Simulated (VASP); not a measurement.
# GePd (Pm-3m) in VASP: settings compared

The runs below take GePd through single point, with PBEsol, r2SCAN, r2SCAN+U.

Program: VASP 6.6.1. These are calculated values, not measurements. Logs are shortened: lines on timing, memory, paths and dates and some standing lists are left out, and cuts for length are marked.

### Step 1. The cell of the first run

It takes space group Pm-3m (No. 221, cubic). Conventional cell: a = 3.172 Å, b = 3.172 Å, c = 3.172 Å, α = 90.00°, β = 90.00°, γ = 90.00°. Ge (site symmetry m-3m) has 8 Pd at 2.75 Å and 6 Ge at 3.17 Å within 3.6 Å. Within 3.6 Å of Pd (site symmetry m-3m) lie 8 Ge at 2.75 Å and 6 Pd at 3.17 Å.

### Step 2. Single point, PBEsol

INCAR reads:

```
SYSTEM = GePd
PREC = Accurate ; ENCUT = 500
EDIFF = 1E-6 ; ISMEAR = -1
SIGMA = 0.05 ; LREAL = .FALSE.
LASPH = .TRUE. ; NELM = 120
ALGO = Normal ; ISIF = 2
LWAVE = .FALSE. ; LCHARG = .FALSE.
GGA = PS ; NBANDS = 19
GGA_COMPAT = .FALSE.
```

KPOINTS reads:

```
regular mesh
0
G
  8 8 8
  0 0 0
```

POSCAR reads:

```
GePd
1.0
    3.1716700000      0.0000000000      0.0000000000
    0.0000000000      3.1716700000      0.0000000000
    0.0000000000      0.0000000000      3.1716700000
Ge Pd
1 1
Direct
    0.0000000000      0.0000000000      0.0000000000
    0.5000000000      0.5000000000      0.5000000000
```

Potentials or basis: VASP PAW PBE potentials, release 64 (Ge_d, Pd).

Command:

```sh
> cat potpaw_PBE.64/Ge_d/POTCAR potpaw_PBE.64/Pd/POTCAR > POTCAR
> mpirun -np 1 vasp_std > vasp.out
```

OUTCAR:

```text
SYSTEM = GePd
   PREC = Accurate
   ENCUT = 500
   EDIFF = 1E-6
   ISMEAR = -1
   LREAL = .FALSE.
   LASPH = .TRUE.
   NELM = 120
   ISIF = 2
   GGA = PS

 ion  position               nearest neighbor table
   1  0.000  0.000  0.000-   2 2.75   2 2.75   2 2.75   2 2.75   2 2.75   2 2.75   2 2.75   2 2.75

   2  0.500  0.500  0.500-   1 2.75   1 2.75   1 2.75   1 2.75   1 2.75   1 2.75   1 2.75   1 2.75

  LATTYP: Found a simple cubic cell.
 ALAT       =     3.1716700000

  Lattice vectors:

 A1 = (   3.1716700000,   0.0000000000,   0.0000000000)
 A2 = (   0.0000000000,   3.1716700000,   0.0000000000)
 A3 = (   0.0000000000,   0.0000000000,   3.1716700000)

Analysis of symmetry for initial positions (statically):
=====================================================================
 Subroutine PRICEL returns:
 Original cell was already a primitive cell.

 Routine SETGRP: Setting up the symmetry group for a
 simple cubic supercell.

 Subroutine GETGRP returns: Found 48 space group operations
 (whereof 48 operations were pure point group operations)
 out of a pool of 48 trial point group operations.

The static configuration has the point symmetry O_h .

Analysis of symmetry for dynamics (positions and initial velocities):
=====================================================================
 Subroutine PRICEL returns:
 Original cell was already a primitive cell.

 Routine SETGRP: Setting up the symmetry group for a
 simple cubic supercell.

 Subroutine GETGRP returns: Found 48 space group operations
 (whereof 48 operations were pure point group operations)
 out of a pool of 48 trial point group operations.

The dynamic configuration has the point symmetry O_h .

 Subroutine INISYM returns: Found 48 space group operations
 (whereof 48 operations are pure point group operations),
 and found     1 'primitive' translations

----------------------------------------------------------------------------------------

                                     Primitive cell

  volume of cell :      31.9054

  direct lattice vectors                    reciprocal lattice vectors
     3.171670000  0.000000000  0.000000000     0.315291313  0.000000000  0.000000000
     0.000000000  3.171670000  0.000000000     0.000000000  0.315291313  0.000000000
     0.000000000  0.000000000  3.171670000     0.000000000  0.000000000  0.315291313

  length of vectors
     3.171670000  3.171670000  3.171670000     0.315291313  0.315291313  0.315291313

  position of ions in fractional coordinates (direct lattice)
     0.000000000  0.000000000  0.000000000
     0.500000000  0.500000000  0.500000000

  ion indices of the primitive-cell ions
   primitive index   ion index
                 1           1
                 2           2

----------------------------------------------------------------------------------------

 KPOINTS: regular mesh

Automatic generation of k-mesh.
 Grid dimensions read from file:
 generate k-points for:    8    8    8

 Generating k-lattice:

  Cartesian coordinates                     Fractional coordinates (reciprocal lattice)
     0.039411414  0.000000000  0.000000000     0.125000000  0.000000000  0.000000000
     0.000000000  0.039411414  0.000000000     0.000000000  0.125000000  0.000000000
     0.000000000  0.000000000  0.039411414     0.000000000  0.000000000  0.125000000

  Length of vectors
     0.039411414  0.039411414  0.039411414

  Shift w.r.t. Gamma in fractional coordinates (k-lattice)
     0.000000000  0.000000000  0.000000000

 Subroutine IBZKPT returns following result:
 ===========================================

 Found     35 irreducible k-points:

 Following reciprocal coordinates:
            Coordinates               Weight
  0.000000  0.000000  0.000000      1.000000
  0.125000  0.000000  0.000000      6.000000
  0.250000  0.000000  0.000000      6.000000
  0.375000  0.000000  0.000000      6.000000
  0.500000  0.000000  0.000000      3.000000
  0.125000  0.125000  0.000000     12.000000
[... 16 lines left out ...]
  0.375000  0.375000  0.125000     24.000000
  0.500000  0.375000  0.125000     24.000000
 [... further k-points ...]
   k-points           NKPTS =     35   k-points in BZ     NKDIM =     35   number of bands    NBANDS=     19
   number of dos      NEDOS =    301   number of ions     NIONS =      2
   total plane-waves  NPLWV =  13824
   dimension x,y,z NGX =    24 NGY =   24 NGZ =   24
   dimension x,y,z NGXF=    48 NGYF=   48 NGZF=   48
   ions per type =               1   1
   NGX,Y,Z   is equivalent  to a cutoff of  12.58, 12.58, 12.58 a.u.
   NGXF,Y,Z  is equivalent  to a cutoff of  25.16, 25.16, 25.16 a.u.
 SYSTEM =  GePd
   PREC   = accura    normal or accurate (medium, high low for compatibility)
   ISTART =      0    job   : 0-new  1-cont  2-samecut
   ICHARG =      2    charge: 1-file 2-atom 10-const
   ISPIN  =      1    spin polarized calculation?
   LNONCOLLINEAR =      F non collinear calculations
   LSORBIT =      F    spin-orbit coupling
   LASPH  =      T    aspherical Exc in radial PAW
   ENCUT  =  500.0 eV  36.75 Ry    6.06 a.u.   5.78  5.78  5.78*2*pi/ulx,y,z
   NELM   =    120;   NELMIN=  2; NELMDL= -5     # of ELM steps
   EDIFF  = 0.1E-05   stopping-criterion for ELM
   LREAL  =      F    real-space projection
   EDIFFG = 0.1E-04   stopping-criterion for IOM
   NSW    =      0    number of steps for IOM
   IBRION =     -1    ionic relax: 0-MD 1-quasi-New 2-CG
   NFREE  =      0    steps in history (QN), initial steepest desc. (CG)
   ISIF   =      2    stress and relaxation
   ISYM   =      2    0-nonsym 1-usesym 2-fastsym
   POTIM  = 0.5000    time-step for ionic-motion
   TEBEG  =    0.0;   TEEND  =   0.0 temperature during run
   PSTRESS=    0.0 pullay stress
   NELECT =      24.0000    total number of electrons
   NUPDOWN=      -1.0000    fix difference up-down
   EMIN   =  10.00;   EMAX   =-10.00  energy-range for DOS
   EFERMI =   0.00;   METHOD = LEGACY
   ISMEAR =    -1;   SIGMA  =   0.05  broadening in eV -4-tet -1-fermi 0-gaus
   EFERMI_NEDOS =   21; number of points for ismear=-14 and -15
   IALGO  =     38    algorithm
   IMIX   =      4    mixing-type and parameters
     AMIX     =   0.40;   BMIX     =  1.00
     AMIX_MAG =   1.60;   BMIX_MAG =  1.00
  volume/ion in A,a.u.               =      15.95       107.65
  Fermi-wavevector in a.u.,A,eV,Ry     =   1.488872  2.813559 30.160561  2.216739
  Thomas-Fermi vector in A             =   2.601852
   LORBIT       =      0    0 simple, 1 ext, 2 COOP (PROOUT), +10 PAW based schemes
   GGA     = PS    functional components
   LHFCALC =     F    Hartree Fock is set to
   AEXX    =    0.0000 exact exchange contribution
   IVDW    =     0    specifies the selected vdW correction
   LEPSILON=     F    determine dielectric tensor
   LRPA    =     F    only Hartree local field effects (RPA)
 non-spin polarized calculation
  energy-cutoff  :      500.00
  volume of cell :       31.91
 maximum number of plane-waves:       840
 NGX is ok and might be reduce to    24
   NGX = 11   NGY = 11   NGZ = 11

 number of electron      24.0000005 magnetization

 Free energy of the ion-electron system (eV)
  ---------------------------------------------------
  ext. energy  EPLUGINS =         0.00000000
  ---------------------------------------------------
  free energy    TOTEN  =       -11.47242312 eV

  energy without entropy =      -11.46667918  energy(sigma->0) =      -11.46955115

 E-fermi :   8.8917     XC(G=0): -12.5962

 val. band max:        8.7635382458   @ k =   0.5000   0.3750   0.1250
 cond. band min:       8.8977777373   @ k =   0.2500   0.2500   0.0000
 fundamental gap:      0.1342394915
 Fermi energy:         8.8916835075

 k-point     1 :       0.0000    0.0000    0.0000
  band No.  band energies     occupation
      1     -15.7912      2.00000
      2     -15.7912      2.00000
      3     -15.7391      2.00000
      4     -15.7391      2.00000
      5     -15.7391      2.00000
      6      -3.1666      2.00000
[... 11 lines left out ...]
     18      26.9651      0.00000
     19      26.9651      0.00000

 k-point     2 :       0.1250    0.0000    0.0000
  band No.  band energies     occupation
      1     -15.7905      2.00000
      2     -15.7831      2.00000
      3     -15.7412      2.00000
      4     -15.7412      2.00000
      5     -15.7386      2.00000
      6      -2.9347      2.00000
[... 11 lines left out ...]
     18      25.4175      0.00000
     19      25.4175      0.00000

 k-point     3 :       0.2500    0.0000    0.0000
  band No.  band energies     occupation
      1     -15.7890      2.00000
      2     -15.7635      2.00000
      3     -15.7464      2.00000
      4     -15.7464      2.00000
      5     -15.7376      2.00000
      6      -2.2614      2.00000
[... 11 lines left out ...]
     18      22.5721      0.00000
     19      22.5721      0.00000

 k-point     4 :       0.3750    0.0000    0.0000
  band No.  band energies     occupation
      1     -15.7875      2.00000
      2     -15.7516      2.00000
      3     -15.7516      2.00000
      4     -15.7440      2.00000
      5     -15.7367      2.00000
      6      -1.2561      2.00000
[... 11 lines left out ...]
     18      20.1071      0.00000
     19      21.1309      0.00000

 k-point     5 :       0.5000    0.0000    0.0000
  band No.  band energies     occupation
      1     -15.7869      2.00000
      2     -15.7538      2.00000
      3     -15.7538      2.00000
      4     -15.7363      2.00000
      5     -15.7360      2.00000
      6      -0.5297      2.00000
[... 11 lines left out ...]
     18      18.8358      0.00000
     19      20.1570      0.00000
[... 334 lines left out ...]
      2     -15.7633      2.00000
      3     -15.7553      2.00000
      4     -15.7489      2.00000
      5     -15.7307      2.00000
      6      -0.5020      2.00000
[... 11 lines left out ...]
     18      21.8010      0.00000
     19      23.9512      0.00000

 k-point    22 :       0.5000    0.2500    0.1250
  band No.  band energies     occupation
      1     -15.7667      2.00000
      2     -15.7628      2.00000
      3     -15.7578      2.00000
      4     -15.7489      2.00000
      5     -15.7230      2.00000
      6      -0.0308      2.00000
[... 11 lines left out ...]
     18      22.3449      0.00000
     19      24.2631      0.00000

 k-point    23 :       0.3750    0.3750    0.1250
  band No.  band energies     occupation
      1     -15.7717      2.00000
      2     -15.7567      2.00000
      3     -15.7560      2.00000
      4     -15.7552      2.00000
      5     -15.7173      2.00000
      6       0.0344      2.00000
[... 11 lines left out ...]
     18      21.8371      0.00000
     19      24.8537      0.00000

 k-point    24 :       0.5000    0.3750    0.1250
  band No.  band energies     occupation
      1     -15.7751      2.00000
      2     -15.7583      2.00000
      3     -15.7557      2.00000
      4     -15.7550      2.00000
      5     -15.7106      2.00000
      6       0.3062      2.00000
[... 11 lines left out ...]
     18      23.1407      0.00000
     19      23.3961      0.00000

 [... further k-points ...]

------------------------ aborting loop because EDIFF is reached ----------------------------------------

  FORCE on cell =-STRESS in cart. coord.  units (eV):
  Direction    XX          YY          ZZ          XY          YZ          ZX
  --------------------------------------------------------------------------------------
  -------------------------------------------------------------------------------------
  Total       -1.2053817     -1.2053817     -1.2053817     -0.0000000     -0.0000000      0.0000000
  in kB      -60.5300717    -60.5300717    -60.5300717     -0.0000000     -0.0000000      0.0000000
  external PRESSURE =     -60.5300717 kB  Pullay stress =       0.0000000 kB

 VOLUME and BASIS-vectors are now :
 -----------------------------------------------------------------------------
  energy-cutoff  :      500.00
  volume of cell :       31.91
      direct lattice vectors                 reciprocal lattice vectors
     3.171670000  0.000000000  0.000000000     0.315291313  0.000000000  0.000000000
     0.000000000  3.171670000  0.000000000     0.000000000  0.315291313  0.000000000
     0.000000000  0.000000000  3.171670000     0.000000000  0.000000000  0.315291313

 POSITION                                       TOTAL-FORCE (eV/Angst)
 -----------------------------------------------------------------------------------
      0.00000      0.00000      0.00000         0.000000      0.000000      0.000000
      1.58584      1.58584      1.58584         0.000000      0.000000      0.000000
 -----------------------------------------------------------------------------------
    total drift:                                0.000000      0.000000     -0.000000

  FREE ENERGIE OF THE ION-ELECTRON SYSTEM (eV)
  ---------------------------------------------------
  free  energy   TOTEN  =       -11.4724231234 eV

  energy  without entropy=      -11.4666791762  energy(sigma->0) =      -11.46955115
```

It took 12 s on 1 thread of Intel Xeon (Emerald Rapids), shared host; peak memory 0.15 GiB.

What came out:

```yaml
Free_energy: -11.4724 eV
Pressure: -6.1 GPa
Band_gap_on_the_k_mesh: zero (bands 12 and 13 overlap by 3.90 eV)
```

Caveat: the cell stands under tension; the PAW data sets were made with another functional, which shifts forces and pressure a little.

### Step 3. Single point, r2SCAN, non-collinear spin, zero start, spin-orbit coupling

POSCAR is that of step 2.

INCAR.step1 reads:

```
ALGO     = Normal         # electronic algorithm
EDIFF    = 1E-5           # SCF threshold, eV
ENCUT    = 550            # plane-wave cutoff, eV
GGA      = PE             # functional
GGA_COMPAT= False        
ISMEAR   = -1             # smearing method
LASPH    = True           # aspherical terms in the spheres
LCHARG   = False          # write CHGCAR
LMAXMIX  = 4              # l up to which the mixer works
LREAL    = False          # projectors in reciprocal space
LSORBIT  = True           # spin-orbit coupling
LWAVE    = True           # write WAVECAR
MAGMOM   = 0 0 0 0 0 0    # initial moments
NBANDS   = 36             # bands
NELM     = 200            # most SCF steps
PREC     = Accurate       # precision mode
SIGMA    = 0.05           # smearing width, eV
```

INCAR.step2 reads:

```
ALGO     = Normal         # electronic algorithm
EDIFF    = 1E-6           # SCF threshold, eV
ENCUT    = 550            # plane-wave cutoff, eV
GGA_COMPAT= False        
ISIF     = 2              # what is computed and relaxed
ISMEAR   = -1             # smearing method
ISTART   = 1            
LASPH    = True           # aspherical terms in the spheres
LCHARG   = False          # write CHGCAR
LMAXMIX  = 4              # l up to which the mixer works
LMIXTAU  = True         
LORBIT   = 11             # projections on sites
LORBMOM  = True         
LREAL    = False          # projectors in reciprocal space
LSORBIT  = True           # spin-orbit coupling
LWAVE    = False          # write WAVECAR
MAGMOM   = 0 0 0 0 0 0    # initial moments
METAGGA  = R2SCAN         # meta-GGA
NBANDS   = 36             # bands
NELM     = 200            # most SCF steps
PREC     = Accurate       # precision mode
SIGMA    = 0.05           # smearing width, eV
```

KPOINTS reads:

```
k-points
0
Gamma
  6 6 6
```

Potentials or basis: VASP PAW PBE potentials, release 64 (Ge_d, Pd).

Command:

```sh
> cat potpaw_PBE.64/Ge_d/POTCAR potpaw_PBE.64/Pd/POTCAR > POTCAR
> cp INCAR.step1 INCAR
> mpirun -np 1 vasp_ncl > vasp.out
> cp INCAR.step2 INCAR
> mpirun -np 1 vasp_ncl > vasp.out
```

Run time: 3 min. Hardware: 1 thread of Intel Xeon 8481C, shared host; peak memory 0.25 GiB.

The run converged. Its results:

- Free energy: -37.1274 eV
- Pressure: -3.8 GPa
- Net moment: 0.00 μB per cell
- Valence electrons inside the program's atomic spheres: Ge 12.22; Pd 9.48

Moments on the atoms (μB; x, y, z):
```
Ge  0.00 0.00 0.00
Pd  0.00 0.00 0.00
```

Caveat: the cell stands under tension; the PAW data sets were made with another functional, which shifts forces and pressure a little.

### Step 4. Single point, r2SCAN+U

POSCAR is that of step 3.

INCAR.step1 reads:

```
SYSTEM = GePd
PREC = Accurate ; ENCUT = 550
ISMEAR = -1 ; SIGMA = 0.05
LREAL = .False. ; LASPH = .True.
NELM = 200 ; LMAXMIX = 4
LDAU = .True. ; LDAUTYPE = 2
LDAUL = -1 2 ; LDAUU = 0 2
LDAUJ = 0 0 ; NBANDS = 19
GGA = PE ; ALGO = Normal
EDIFF = 1E-5 ; LWAVE = .True.
LCHARG = .False. ; GGA_COMPAT = .False.
```

INCAR.step2 reads:

```
SYSTEM = GePd
PREC = Accurate ; ENCUT = 550
EDIFF = 1E-6 ; ISMEAR = -1
SIGMA = 0.05 ; LREAL = .False.
LASPH = .True. ; NELM = 200
ALGO = Normal ; ISIF = 2
LWAVE = .False. ; LCHARG = .True.
LMAXMIX = 4 ; LDAU = .True.
LDAUTYPE = 2 ; LDAUL = -1 2
LDAUU = 0 2 ; LDAUJ = 0 0
LDAUPRINT = 1 ; METAGGA = R2SCAN
LMIXTAU = .True. ; LELF = .True.
LVHAR = .True. ; NBANDS = 19
ISTART = 1 ; GGA_COMPAT = .False.
```

KPOINTS reads:

```
Automatic mesh
0
Gamma
  8 8 8
  0 0 0
```

Command:

```sh
> cat potpaw_PBE.64/Ge_d/POTCAR potpaw_PBE.64/Pd/POTCAR > POTCAR
> cp INCAR.step1 INCAR
> mpirun -np 1 vasp_std > vasp.out
> cp INCAR.step2 INCAR
> mpirun -np 1 vasp_std > vasp.out
```

It took 38 s on 1 thread of Intel Xeon (Emerald Rapids), shared host; peak memory 0.16 GiB.

Results (log left out):

```yaml
Free_energy: -36.0436 eV
Pressure: -5.1 GPa
Band_gap_on_the_k_mesh: zero (bands 12 and 13 overlap by 4.23 eV)
```

Levels at points of the mesh, in eV from the Fermi level:
| k point | band 10 | band 11 | band 12 | band 13 | band 14 | band 15 |
| --- | --- | --- | --- | --- | --- | --- |
| (0.00, 0.00, 0.00) | -2.68 | -2.68 | 2.53 | 2.53 | 2.53 | 7.23 |
| (0.50, 0.00, 0.00) | -3.89 | -2.61 | -1.48 | 6.62 | 6.62 | 8.63 |
| (0.50, 0.50, 0.00) | -3.32 | -3.32 | -2.07 | -0.58 | 2.63 | 5.80 |
| (0.50, 0.50, 0.50) | -2.03 | -2.03 | 3.25 | 3.25 | 3.25 | 3.64 |

Eigenvalues of the final occupation matrices:
| site | spin | trace | eigenvalues |
| --- | --- | --- | --- |
| site 2 d | 1 | 4.42 | 0.86 0.86 0.86 0.92 0.92 |
| site 2 d | 2 | 4.42 | 0.86 0.86 0.86 0.92 0.92 |

Caveat: the cell stands under tension; the PAW data sets were made with another functional, which shifts forces and pressure a little; U without spin polarisation on a metal has little footing; the U is typed as a test and isn't derived for this compound.

### Step 5. Overview

| level | spin | U | k mesh | cutoff (eV) | gap on the mesh (eV) | pressure (GPa) |
| --- | --- | --- | --- | --- | --- | --- |
| PBEsol | off | - | 8 × 8 × 8 | 500 | none | -6.1 |
| r2SCAN | non-collinear, zero start, SOC | - | 6 × 6 × 6 | 550 | - | -3.8 |
| r2SCAN+U | off | Pd d U = 2.0 eV | 8 × 8 × 8 | 550 | none | -5.1 |

Alike in all rows: task single point; potentials or basis VASP PAW PBE potentials, release 64 (Ge_d, Pd); cell as given; smearing fermi-dirac 0.05 eV.

The pressure there spans -6.1 GPa (PBEsol) to -3.8 GPa (r2SCAN); a positive pressure means that this level wants a larger cell, a negative one a smaller.

Caveats: the cell stands under tension; the PAW data sets were made with another functional, which shifts forces and pressure a little; U without spin polarisation on a metal has little footing (at least some runs); the U is typed as a test and isn't derived for this compound (at least some runs).

Absolute energies hang on the potentials; compare differences alone.

The gap in the log of VASP goes by the Fermi energy; the results here count the filled bands.